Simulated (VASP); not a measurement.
Output of a VASP run:

File OUTCAR:
```
 ion  position               nearest neighbor table
   1  0.000  0.000  0.000-   2 2.57   2 2.57   2 2.57   2 2.57   2 2.57   2 2.57
   2  0.500  0.500  0.500-   1 2.57   1 2.57   1 2.57   1 2.57   1 2.57   1 2.57
  LATTYP: Found a face centered cubic cell.
 ALAT       =     5.1400000000
 Subroutine PRICEL returns:
 Original cell was already a primitive cell.
 Subroutine GETGRP returns: Found 48 space group operations
The static configuration has the point symmetry O_h .
The dynamic configuration has the point symmetry O_h .
The overall configuration has the point symmetry O_h .
 Subroutine INISYM returns: Found 48 space group operations
 Subroutine IBZKPT returns following result:
 Found     29 irreducible k-points:

 Following reciprocal coordinates:
            Coordinates               Weight
  0.000000  0.000000  0.000000      1.000000
  0.125000  0.000000  0.000000      8.000000
  0.250000  0.000000  0.000000      8.000000
  0.375000  0.000000  0.000000      8.000000
  0.500000  0.000000  0.000000      4.000000
  0.125000  0.125000  0.000000      6.000000
  0.250000  0.125000  0.000000     24.000000
  0.375000  0.125000  0.000000     24.000000
  0.500000  0.125000  0.000000     24.000000
 -0.375000  0.125000  0.000000     24.000000
 -0.250000  0.125000  0.000000     24.000000
 -0.125000  0.125000  0.000000     12.000000
  0.250000  0.250000  0.000000      6.000000
  0.375000  0.250000  0.000000     24.000000
  0.500000  0.250000  0.000000     24.000000
 -0.375000  0.250000  0.000000     24.000000
 -0.250000  0.250000  0.000000     12.000000
  0.375000  0.375000  0.000000      6.000000
  0.500000  0.375000  0.000000     24.000000
 -0.375000  0.375000  0.000000     12.000000
  0.500000  0.500000  0.000000      3.000000
  0.375000  0.250000  0.125000     24.000000
  0.500000  0.250000  0.125000     48.000000
 -0.375000  0.250000  0.125000     24.000000
  0.500000  0.375000  0.125000     24.000000
 -0.375000  0.375000  0.125000     48.000000
 -0.250000  0.375000  0.125000     24.000000
 -0.375000  0.500000  0.125000     12.000000
 -0.250000  0.500000  0.250000      6.000000
   k-points           NKPTS =     29   k-points in BZ     NKDIM =     29   number of bands    NBANDS=     19
   number of dos      NEDOS =    301   number of ions     NIONS =      2
   total plane-waves  NPLWV =  13824
   dimension x,y,z NGX =    24 NGY =   24 NGZ =   24
   dimension x,y,z NGXF=    48 NGYF=   48 NGZF=   48
   ions per type =               1   1
   PREC   = accura    normal or accurate (medium, high low for compatibility)
   ISTART =      0    job   : 0-new  1-cont  2-samecut
   ICHARG =      2    charge: 1-file 2-atom 10-const
   ISPIN  =      2    spin polarized calculation?
   LNONCOLLINEAR =      F non collinear calculations
   LSORBIT =      F    spin-orbit coupling
   INIWAV =      1    electr: 0-lowe 1-rand  2-diag
   ENCUT  =  400.0 eV  29.40 Ry    5.42 a.u.   5.93  5.93  5.93*2*pi/ulx,y,z
   NELM   =    100;   NELMIN=  2; NELMDL= -5     # of ELM steps
   EDIFF  = 0.1E-05   stopping-criterion for ELM
   LREAL  =      F    real-space projection
   NLSPLINE    = F    spline interpolate recip. space projectors
   LMAXMIX     =    6 max onsite mixed and CHGCAR
   VOSKOWN=      0    Vosko Wilk Nusair interpolation
   EDIFFG = 0.1E-04   stopping-criterion for IOM
   NSW    =      0    number of steps for IOM
   NBLOCK =      1;   KBLOCK =      1    inner block; outer block
   IBRION =     -1    ionic relax: 0-MD 1-quasi-New 2-CG
   NFREE  =      0    steps in history (QN), initial steepest desc. (CG)
   ISIF   =      2    stress and relaxation
   ISYM   =      2    0-nonsym 1-usesym 2-fastsym
   TEIN   =    0.0    initial temperature
   TEBEG  =    0.0;   TEEND  =   0.0 temperature during run
   SMASS  =  -3.00    Nose mass-parameter (am)
   PSTRESS=    0.0 pullay stress
   NELECT =      23.0000    total number of electrons
   EFERMI =   0.00;   METHOD = LEGACY
   ISMEAR =    -1;   SIGMA  =   0.02  broadening in eV -4-tet -1-fermi 0-gaus
...
```

OSZICAR:
```
       N       E                     dE             d eps       ncg     rms          rms(c)
DAV:   1     0.131325015772E+03    0.13133E+03   -0.81385E+03  2828   0.421E+03
DAV:   2    -0.107881612098E+01   -0.13240E+03   -0.11754E+03  2800   0.339E+02
DAV:   3    -0.167282877347E+02   -0.15649E+02   -0.15276E+02  3122   0.116E+02
DAV:   4    -0.186012997305E+02   -0.18730E+01   -0.18540E+01  4269   0.289E+01
DAV:   5    -0.186642113305E+02   -0.62912E-01   -0.62756E-01  3901   0.599E+00    0.295E+01
DAV:   6    -0.222336641196E+02   -0.35695E+01   -0.14484E+01  3455   0.578E+01    0.286E+01
DAV:   7    -0.214099199691E+02    0.82374E+00   -0.35475E+00  3565   0.703E+01    0.172E+01
DAV:   8    -0.214986516076E+02   -0.88732E-01   -0.60804E-01  3812   0.897E+00    0.925E+00
DAV:   9    -0.214896869325E+02    0.89647E-02   -0.82501E-02  3679   0.521E+00    0.548E+00
DAV:  10    -0.214981907766E+02   -0.85038E-02   -0.19485E-02  3722   0.177E+00    0.197E+00
DAV:  11    -0.214979454245E+02    0.24535E-03   -0.73502E-03  3491   0.155E+00    0.560E-01
DAV:  12    -0.214984433182E+02   -0.49789E-03   -0.84522E-04  3501   0.318E-01    0.226E-01
DAV:  13    -0.214984937561E+02   -0.50438E-04   -0.25008E-04  3958   0.224E-01    0.209E-01
DAV:  14    -0.214985211835E+02   -0.27427E-04   -0.38511E-05  3502   0.106E-01    0.691E-02
DAV:  15    -0.214985228279E+02   -0.16444E-05   -0.62472E-06  3544   0.334E-02    0.744E-02
DAV:  16    -0.214985235778E+02   -0.74992E-06   -0.27789E-06  2775   0.248E-02
   1 F= -.21498524E+02 E0= -.21498181E+02  d E =-.684473E-03  mag=     7.0000
```

**OUTCAR**
```
------------------------ aborting loop because EDIFF is reached ----------------------------------------
  FORCE on cell =-STRESS in cart. coord.  units (eV):
  Direction    XX          YY          ZZ          XY          YZ          ZX
  --------------------------------------------------------------------------------------
  Total       -0.9976355     -0.9976355     -0.9976355      0.0000000      0.0000000      0.0000000
  in kB      -47.0818080    -47.0818080    -47.0818080      0.0000000      0.0000000      0.0000000
  external PRESSURE =     -47.0818080 kB  Pullay stress =       0.0000000 kB
  volume of cell :       33.95
      direct lattice vectors                 reciprocal lattice vectors
     0.000000000  2.570000000  2.570000000    -0.194552529  0.194552529  0.194552529
     2.570000000  0.000000000  2.570000000     0.194552529 -0.194552529  0.194552529
     2.570000000  2.570000000  0.000000000     0.194552529  0.194552529 -0.194552529
  FREE ENERGIE OF THE ION-ELECTRON SYSTEM (eV)
  ---------------------------------------------------
  free  energy   TOTEN  =       -21.4985235778 eV

  energy  without entropy=      -21.4978391052  energy(sigma->0) =      -21.49818134

 total charge

# of ion       s       p       d       f       tot
--------------------------------------------------
    1        2.031   5.776   0.345   6.731  14.883
    2        1.581   3.414   0.000   0.000   4.995
--------------------------------------------------
tot          3.612   9.190   0.345   6.731  19.877

 magnetization (x)

# of ion       s       p       d       f       tot
--------------------------------------------------
    1       -0.013  -0.110   0.108   6.691   6.675
    2       -0.005  -0.096   0.000   0.000  -0.101
--------------------------------------------------
tot         -0.018  -0.206   0.108   6.691   6.574
```
(Selected blocks of OUTCAR.)

File POSCAR:
```
EuO
1
    0.0000000000     2.5700000000     2.5700000000
    2.5700000000     0.0000000000     2.5700000000
    2.5700000000     2.5700000000     0.0000000000
Eu O
1 1
Direct
  0.0000000000   0.0000000000   0.0000000000
  0.5000000000   0.5000000000   0.5000000000
```

Task: Reconstruct the remaining input files.

Result: One answer among several that fit: the input of the run itself, PBE GGA + U (Dudarev), plane waves, VASP's PBE PAW potentials (set 64).

KPOINTS:
```
Automatic
0
Gamma
  8 8 8
0 0 0
```

### INCAR
```
# general
SYSTEM    =  EuO
PREC      =  Accurate
ENCUT     =  400
LREAL     =  .FALSE.   # projection in real space or not
LASPH     =  .TRUE.   # aspherical one-centre terms

# electronic loop
EDIFF     =  1E-6   # SCF stop (eV)
NELM      =  100   # most electronic steps
ALGO      =  Normal
LMAXMIX   =  6

# smearing
ISMEAR    =  -1
SIGMA     =  0.02   # width (eV)

# functional
GGA       =  PE   # PBE

# spin
ISPIN     =  2
MAGMOM    =  7.0 0.0

# DFT+U
LDAU      =  .TRUE.
LDAUTYPE  =  2
LDAUL     =  3 -1
LDAUU     =  3.0 0
LDAUJ     =  0 0

# ions
ISIF      =  2   # forces and stress, cell fixed

# output
LWAVE     =  .FALSE.
LCHARG    =  .FALSE.
LORBIT    =  11   # lm-projected
```

POTCAR, in this order: Eu O (PBE.64 set). Program: vasp_std.

At this cut-off the stress carries a Pulay error, which pulls relaxed volumes low. The moments were started parallel, and other spin orders were not tried in this run.

The structure is a typed EuO crystal (Fm-3m). The cell was not relaxed at this level. The run is one of a series of settings (LDAU = .TRUE., LDAUJ = 0 0, LDAUL = 3 -1, LDAUTYPE = 2, LDAUU = 3.0 0 against the base run), some of them coarse on purpose. A gapless solution with U can be a metastable orbital state.
